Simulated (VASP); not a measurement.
TlBr (CsCl type):

```yaml
crystal:
  lattice:
    - [3.99000, 0.00000, 0.00000]
    - [0.00000, 3.99000, 0.00000]
    - [0.00000, 0.00000, 3.99000]
  atoms:
    - { symbol: Tl, position: [0.00000, 0.00000, 0.00000] }
    - { symbol: Br, position: [0.50000, 0.50000, 0.50000] }
```

The highest filled band near X, direction across the valley's axis, from PBE with spin-orbit coupling in VASP (PAW); its two spin partners are averaged. The gap over the points computed is 1.38 eV, and the next band on that side lies 0.65 eV away at the edge.

Numerical set-up: 400 eV cut-off, 8×8×8 Γ-centred mesh, Gaussian smearing of 0.050 eV, potentials Tl_d Br.

| distance from the edge in k (1/Å) | distance in energy (meV) |
|---|---|
| 0.025 | 5.4 |
| 0.035 | 10.5 |
| 0.050 | 21.3 |
| 0.070 | 41.3 |

### Question
Fit a parabola, E = ħ²k²/2m* (ħ²/2m0 = 3.810 eV Å²) and predict the row at 0.095 1/Å.

### Answer
The hole mass is m* = 0.451 m0, and so 76.3 meV. The run gave 75.3 meV, -1.0 meV from the fit: away from the edge, the distance in energy grows slightly more slowly than a parabola.

Left out are points under 3 meV from the edge, since the levels carry 0.1 meV, and points farther than half the way to the next band.

The compound is TlBr in the CsCl type structure. The cell was not relaxed at this level.
